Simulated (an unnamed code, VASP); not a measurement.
**SnO2: VASP beside the unnamed code**

One calculation is typed for both programs; each brings its own data sets. How far apart do they land? The cell is taken from a series of runs on this material, whose earlier steps may have relaxed, scaled, displaced or heated it; both programs get it as it stands.

Program: the unnamed code. Level of theory: plane waves, with VASP 6.6.1 beside it; PBE. Results are calculated unless marked as measured.

## (1) The structure

The cell holds 3 atoms: 1 Sn and 2 O. Cell: a = 3.389 Å, b = 3.389 Å, c = 28.308 Å, α = 90.0°, β = 90.0°, γ = 120.0°. Vacuum lies along c.

## (2) the unnamed code: zone-centre phonons, PBE

The unnamed code runs on its PAW soft_1 files.

Second derivatives magnify differences that forces hide, and they need a tight electronic threshold.

Input file input.yaml:

```yaml
crystal:
  lattice:
    - [3.3886408618, 0.0, 0.0]
    - [-1.6943204309, 2.9346490706, 0.0]
    - [0.0, 0.0, 28.308]
  atoms:
    - { symbol: Sn, position: [0.0, 0.0, 0.3532570298] }
    - { symbol: O, position: [0.3333333333, 0.6666666667, 0.3864980569] }
    - { symbol: O, position: [0.6666666667, 0.3333333333, 0.3200160027] }
  periodic: [true, true, false]
kpoints:
  mp_grid: { grid: [9, 9, 1] }
hamiltonian:
  xc: pbe
  pseudopotentials: { kind: paw, paw: { folder: soft_1 } }
scf:
  occupations: { method: fixed }
output:
  eigenvalues: true
phonons:
  method: dfpt
```

Command:

```
$ dft run input.yaml --threads 4 --pin off --max-ram 16384MiB --backend cpu --events-out ev --progress --plain --runs-dir out
```

Numbers of over 12 decimals in the logs are rounded to 6 here.

The program printed:

```text
Warning: crystal.symmetry: narrowed to the stabiliser of the run's FFT grids — unitary ops 12 → 6. A phonons.method: dfpt run fills in the rows of the dynamical matrix that it does not solve by its symmetry operations, which is exact only for operations that map its FFT grids onto themselves: filled in by any other, the frequencies could depend on the order in which like atoms are typed, or, by more than the grids' own error, on where the crystal sits among the grids' points. Excluded: 6 operations. The run can therefore solve more perturbations, solve them on more k-points, or both, and cost more. [rest of the remark cut]
Engine: dft, aarch64-unknown-linux-gnu
Pseudopotentials: kind: paw
Pseudopotential: Sn, paw, valence charge 14, recommended cutoff 420 eV (normal), soft_1/Sn.paw
Pseudopotential: O, paw, valence charge 6, recommended cutoff 420 eV (normal), soft_1/O.paw
Functional definition: PBE
  parameter kappa = 0.804
  parameter beta = 0.066725
  exchange = pbe_x(kappa = kappa, mu = beta*pi^2/3)
  correlation = pbe_c(beta = beta)
Crystal: 3 atoms, lattice volume = 281.508 Å³
Basis set: ecut = 420 eV, 5531 PW (Γ), exchange–correlation on 48×48×384 points (8 copies of the dense FFT grid, shifted against one another)
Bands: 17, of which v1, the nominal top of the filled ones, is band 13 counted from 1 (12 counted from 0)
Symmetry: 12 space group operations
k-points: 25 of 81 (irreducible under 2 space group operations, time reversal used)
Non-local potential: Sn, projectors of the file, l = 0: 2, l = 1: 2, l = 2: 2, l = 3: 1
Non-local potential: O, projectors of the file, l = 0: 2, l = 1: 2, l = 2: 1
PAW form: soft (Blöchl's): semilocal exchange-correlation on the pseudo side does not see the compensation charge
PAW one-centre angular grid: Sn, 590 points (default); XC on 64 Gauss nodes
PAW one-centre angular grid: O, 110 points (default); XC on 64 Gauss nodes
Initial density: superposition of atomic densities (neutral atoms: chi_scale 0, normalization atom)
Initial wavefunctions: pseudopotential atomic-orbital guess
Functional: x = pbe(κ = 0.804, μ = 0.219515), c = pbe(β = 0.066725)
SCF iter   1: F=—  HF=-7161.501967 eV  |F-HF|=—  |Δ(HF+E_count)|=         —  Δρ=6.01e-2  dr2=1.13e1  ethr=3.10e-3  ⟨swp⟩=7.3  Hψ=2486  notcnv=0  defer=48
preconditioner: auto → none  [insulator: Δε(μ)=3.656 eV  Ē_g=18.630 eV  n_scr=16 (ndim 8)  ℏωp=11.3 eV  f_vac=0.808  ε∞_Penn≈1.4]
SCF iter   2: F=—  HF=-7159.540566 eV  |F-HF|=—  |Δ(HF+E_count)|=    1.96e0  Δρ=4.79e-2  dr2=4.20e0  ethr=3.10e-3  ⟨swp⟩=5.1  Hψ=1522  notcnv=0  defer=50
SCF iter   3: F=—  HF=-7158.423496 eV  |F-HF|=—  |Δ(HF+E_count)|=    1.12e0  Δρ=9.63e-3  dr2=1.34e-1  ethr=3.10e-3  ⟨swp⟩=4.7  Hψ=1348  notcnv=0  defer=44
SCF iter   4: F=—  HF=-7158.409167 eV  |F-HF|=—  |Δ(HF+E_count)|=   1.43e-2  Δρ=1.38e-3  dr2=3.09e-3  ethr=5.16e-4  ⟨swp⟩=3.5  Hψ=963  notcnv=0  defer=50
SCF iter   5: F=—  HF=-7158.407748 eV  |F-HF|=—  |Δ(HF+E_count)|=   1.42e-3  Δρ=3.13e-4  dr2=1.67e-4  ethr=1.19e-5  ⟨swp⟩=3.8  Hψ=975  notcnv=0  defer=50
SCF iter   6: F=—  HF=-7158.407693 eV  |F-HF|=—  |Δ(HF+E_count)|=   5.52e-5  Δρ=8.45e-5  dr2=1.35e-5  ethr=6.44e-7  ⟨swp⟩=2.8  Hψ=965  notcnv=0  defer=50
SCF iter   7: F=—  HF=-7158.407690 eV  |F-HF|=—  |Δ(HF+E_count)|=   3.34e-6  Δρ=1.54e-5  dr2=5.70e-7  ethr=5.18e-8  ⟨swp⟩=2.8  Hψ=894  notcnv=0  defer=50
SCF iter   8: F=—  HF=-7158.407690 eV  |F-HF|=—  |Δ(HF+E_count)|=   2.49e-8  Δρ=5.28e-6  dr2=6.33e-8  ethr=2.19e-9  ⟨swp⟩=3.3  Hψ=887  notcnv=0  defer=50
SCF iter   9: F=—  HF=-7158.407690 eV  |F-HF|=—  |Δ(HF+E_count)|=   8.19e-9  Δρ=1.34e-6  dr2=2.55e-9  ethr=2.44e-10  ⟨swp⟩=3.4  Hψ=861  notcnv=0  defer=50
SCF iter  10: F=—  HF=-7158.407690 eV  |F-HF|=—  |Δ(HF+E_count)|=   3.33e-9  Δρ=3.10e-7  dr2=1.29e-10  ethr=9.80e-12  ⟨swp⟩=3.1  Hψ=977  notcnv=0  defer=50
SCF iter  11: F=-7158.407690 eV  HF=-7158.407690 eV  |F-HF|=6.37e-12  |Δ(HF+E_count)|=  4.00e-11  Δρ=3.07e-8  dr2=1.50e-12  ethr=1.00e-12  ⟨swp⟩=21.9  Hψ=4583  notcnv=0
SCF 1 converged in 11 iterations: F = -7158.407690 eV  dr2 = 1.50e-12
  greatest PAW one-centre occupation: 0.995 electrons in one spin orbital (limit 2), on the Sn atom at site 0 (counted from 0), in its partial waves of l = 2
DFPT response loops at Γ: preconditioner auto → none (the input reference at scf.mixing.eps_inf says where Resta's filter doesn't serve); β = 0.50; Broyden in place of MSR1
SCF converged after 11 iterations
Free energy (F): -7158.407690 eV
Harris-Foulkes:  -7158.407690 eV  (|F-HF|=6.37e-12)
Internal energy: -7158.407690 eV  (E = F + TS)
E sigma→0 (E₀):  -7158.407690 eV
Fermi energy:    -7.861167 eV
--- Per-component energies (eV) ---
  E_band       = -493.858407
  E_kinetic    = 501.403657
  E_local      = -39454.678429  (includes V_loc(G=0)·N_el)
  E_nonlocal   = 249.001052
  E_hartree    = 19441.992933
  E_xc         = -266.389247
  E_vxc        = -259.721958  (∫ρ·V_xc dr)
  E_paw        = -4697.471192  (= ΣΔE_a)
  E_vpaw       = -413.850337  (= ΣTr[D̂ρ^β])
  E_aug_tail   = 0.001713  (compensation charges beyond the density's cutoff)
  E_ewald      = 17067.731823
  E_smearing   = -0.000000  (= −TS)
  E_closure    = -0.000000  (closes the sum)
  Σ components = -7158.407690   (vs F -7158.407690, Δ=0.00e0)
--- Band table (eV; the first three rows and the last of 25) ---
  k-point 0: bands = [... 9 lower, -9.1722, -8.9080, -8.9080, -8.4542, -6.1139, -2.6435, -0.2606, -0.1795]
  k-point 1: bands = [... 9 lower, -9.5610, -8.9841, -8.6643, -8.1744, -5.5554, -2.3622, -0.1224, 0.0444]
  k-point 2: bands = [... 9 lower, -10.1117, -8.9928, -8.4644, -7.9924, -4.4850, -1.7847, 0.1538, 0.7033]
  k-point 24: bands = [... 9 lower, -10.6180, -9.3948, -8.2916, -7.8612, -3.1779, -0.4619, 0.6725, 2.3435]
--- Phonons (Γ-DFPT): 6 representative perturbations + reference, on 25 of 81 k-points (Σ response iterations 27) ---
  ASR residual: 9.002e-5 → 0.000e0 eV/Å²; symmetrization residual: 1.299e-5 eV/Å²
  The last average, over the group as it would stand without the narrowing to the FFT grids, took up to 5.358e-6 eV/Å² of the zone centre's force constants
  ASR residual per site (eV/Å²): 9.00e-5 1.77e-5 2.85e-5
  Γ frequencies (cm⁻¹): 0.00 0.00 0.00 319.98 319.98 416.61 416.61 428.74 458.01
  non-analytic LO–TO correction: not included (Born effective charges unavailable; polar crystals: no LO–TO splitting at Γ)
```

Wall time 20 s (4 threads of Arm Neoverse V2, shared host); peak memory 0.84 GiB.

In the SCF lines HF is the Harris–Foulkes energy and dr2 the Hartree energy of the density residual, in eV; the loop may stop once dr2 is under the threshold and the program's other checks hold. Hψ counts applications of the Hamiltonian.

[end of part 1 of 2]

[Lines on the potential files, build, host, timing and source positions are cut from VASP's logs without a mark.]

[Logs are printed without paths, hosts, clocks, repeated set-up lines and the standing remarks that a program may print on its own settings, such as how far it seeks lower states.]

[Hosts, paths, dates, database ids (printed as entryN), source tags and the programs' standing remarks are cut or masked in the printed files.]

[VASP runs that did not converge can be left out without a line of their own.]
